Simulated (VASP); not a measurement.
Consider the following.

```
Mg53Si27
1.0
    0.00000     9.54072     9.54072
    9.54072     0.00000     9.54072
    9.54072     9.54072     0.00000
Mg Si
53 27
Direct
  0.08333   0.08333   0.08333
  0.25000   0.25000   0.25000
  0.08333   0.08333   0.41667
  0.25000   0.25000   0.58333
  0.08333   0.08333   0.75000
  0.25000   0.25000   0.91667
  0.08333   0.41667   0.08333
  0.25000   0.58333   0.25000
  0.08333   0.41667   0.41667
  0.08510   0.41060   0.75161
  0.25000   0.58333   0.91667
  0.08333   0.75000   0.08333
  0.25000   0.91667   0.25000
  0.08489   0.75006   0.42004
  0.25000   0.91667   0.58333
  0.08416   0.74543   0.75153
  0.25000   0.91667   0.91667
  0.41667   0.08333   0.08333
  0.58333   0.25000   0.25000
  0.41667   0.08333   0.41667
  0.58333   0.25000   0.58333
  0.41667   0.08333   0.75000
  0.58333   0.25000   0.91667
  0.41667   0.41667   0.08333
  0.58333   0.58333   0.25000
  0.41345   0.42254   0.41476
  0.58333   0.58333   0.58333
  0.41895   0.41601   0.74660
  0.58333   0.58333   0.91667
  0.41667   0.75000   0.08333
  0.58333   0.91667   0.25000
  0.41977   0.75037   0.41734
  0.58333   0.91667   0.58333
  0.41667   0.75000   0.75000
  0.58333   0.91667   0.91667
  0.75000   0.08333   0.08333
  0.91667   0.25000   0.25000
  0.75000   0.08333   0.41667
  0.91667   0.25000   0.58333
  0.75000   0.08333   0.75000
  0.91667   0.25000   0.91667
  0.75000   0.41667   0.08333
  0.91667   0.58333   0.25000
  0.75000   0.41667   0.41667
  0.91667   0.58333   0.58333
  0.75000   0.41667   0.75000
  0.91667   0.58333   0.91667
  0.75000   0.75000   0.08333
  0.91667   0.91667   0.25000
  0.75000   0.75000   0.41667
  0.91667   0.91667   0.58333
  0.75000   0.75000   0.75000
  0.91667   0.91667   0.91667
  0.00000   0.00000   0.00000
  0.00000   0.00000   0.33333
  0.00000   0.00000   0.66667
  0.00000   0.33333   0.00000
  0.00000   0.33333   0.33333
  0.00000   0.33333   0.66667
  0.00000   0.66667   0.00000
  0.00000   0.66667   0.33333
  0.99971   0.67117   0.66640
  0.33333   0.00000   0.00000
  0.33333   0.00000   0.33333
  0.33333   0.00000   0.66667
  0.33333   0.33333   0.00000
  0.33333   0.33333   0.33333
  0.33430   0.32840   0.67033
  0.33333   0.66667   0.00000
  0.33300   0.66410   0.33579
  0.33285   0.67189   0.66359
  0.66667   0.00000   0.00000
  0.66667   0.00000   0.33333
  0.66667   0.00000   0.66667
  0.66667   0.33333   0.00000
  0.66667   0.33333   0.33333
  0.66667   0.33333   0.66667
  0.66667   0.66667   0.00000
  0.66667   0.66667   0.33333
  0.66667   0.66667   0.66667
```

All values below come from PBE GGA, VASP's PBE PAW potentials (set 64) (plane waves; VASP). Run with PREC = Normal, LREAL = Auto, ISYM = 0, EDIFF = 1E-5, 400 eV cut-off, 1×1×1 Γ-centred mesh, Gaussian smearing of 0.050 eV, potentials Mg Si.

The supercell is sampled at Γ alone, which is coarse: total energies, pressure and levels can be off, energies of defects by several tenths of an eV.

The ions are relaxed. Give the cell that the relaxation ends in.

```
Mg53Si27
1.0
    0.00000     9.54072     9.54072
    9.54072     0.00000     9.54072
    9.54072     9.54072     0.00000
Mg Si
53 27
Cartesian
  1.59922   1.59700   1.59202
  4.77508   4.76522   4.77073
  4.76498   4.77927   1.58292
  7.95566   7.98404   4.77311
  7.94479   7.94330   1.59185
 11.09788  11.12716   4.77215
  4.76137   1.58278   4.77693
  7.95891   4.77913   7.98632
  7.95970   4.77821   4.77776
 11.13076   7.95443   4.95631
 14.30532  11.12574   7.98575
  7.94763   1.59638   7.94090
 11.10017   4.77651  11.12681
 11.13167   4.96196   7.95084
 14.30559   7.98441  11.12738
 14.12250   7.95271   7.95218
 17.49732  11.12561  11.12450
  1.59848   4.76715   4.76740
  4.81386   7.94924   7.95006
  4.77577   7.94111   4.76754
  7.95599  11.12757   7.91515
  7.93681  11.14404   4.75598
 11.13129  14.26746   7.95249
  4.77660   4.76489   7.94351
  7.95837   7.92069  11.12672
  8.13922   7.95032   7.95240
 11.16230  11.12703  11.12788
 11.12989  10.94196   7.95069
 14.30498  14.31684  11.12546
  7.94074   4.75986  11.14405
 11.12988   7.95170  14.27092
 11.13213   7.95263  10.94973
 14.30616  11.12453  14.31820
 14.32218  11.14419  11.14497
 17.49788  14.31806  14.31524
  1.58993   7.95106   7.95145
  4.77358  11.13529  11.13319
  4.77568  11.13779   7.96029
  7.94527  14.30946  11.13326
  7.94356  14.30735   7.96057
 11.13198  17.49313  11.17291
  4.77459   7.95931  11.13382
  7.94705  11.13748  14.31052
  7.95723  11.12385  11.12595
 11.16358  14.31937  14.31453
 11.12224  14.30708  11.13583
 14.30535  17.46256  14.31405
  7.94548   7.96155  14.30793
 11.13113  11.17688  17.49337
 11.12197  11.13880  14.31051
 14.30567  14.31954  17.45550
 14.32455  14.30070  14.29721
 17.44728  17.49192  17.49208
  9.54202   9.54131  19.07848
 12.71707   3.20023   9.53550
 15.88535   6.36658   9.53703
 12.71581   9.53782   3.19414
  6.36104   3.18080   3.18205
  9.54552   6.36661   3.19577
 15.88304   9.53872   6.36599
  9.54505   3.20156   6.36656
 12.80828  15.82070  15.81693
  0.00655   3.18179   3.17763
 12.71855   6.36385  12.70834
  6.36016   9.53468   3.17971
 12.71859  12.70261   6.36533
  6.38013   6.36320   6.36556
  9.45334   9.62773   6.27267
  6.36261   3.17992   9.53509
  9.45924   6.28152   9.62481
 12.80434   9.62669   9.62905
 19.08034  15.90230  15.90328
  3.18016   9.54066   6.36428
  6.35977  12.72198   6.36651
 12.72127  15.89967   9.54155
  6.37924   9.53704   9.53551
  9.54429  12.70130   9.53747
  6.36007   6.37062  12.72011
  9.54448   9.53888  12.70864
 12.71327  12.72506  12.72151
```

How much energy does the relaxation gain?

The energy (σ→0) changes by -5.8 meV/atom, in 9 ionic steps.

```tsv
step	E(σ→0) (eV)	max force (eV/Å)	pressure (GPa)	volume (Å³)
1	-223.9771	0.679	0.05	1736.90
2	-224.1369	0.531	0.06	1736.90
3	-224.3002	0.241	0.11	1736.90
4	-224.3497	0.199	0.11	1736.90
5	-224.4106	0.121	0.10	1736.90
6	-224.4318	0.067	0.10	1736.90
7	-224.4351	0.056	0.10	1736.90
8	-224.4404	0.035	0.10	1736.90
9	-224.4417	0.025	0.10	1736.90
```

The cell is a supercell with a defect, built from a database entry that may be metastable or hypothetical: vac_Mg. The run is not spin-polarised, so no state with unpaired spins was tried.
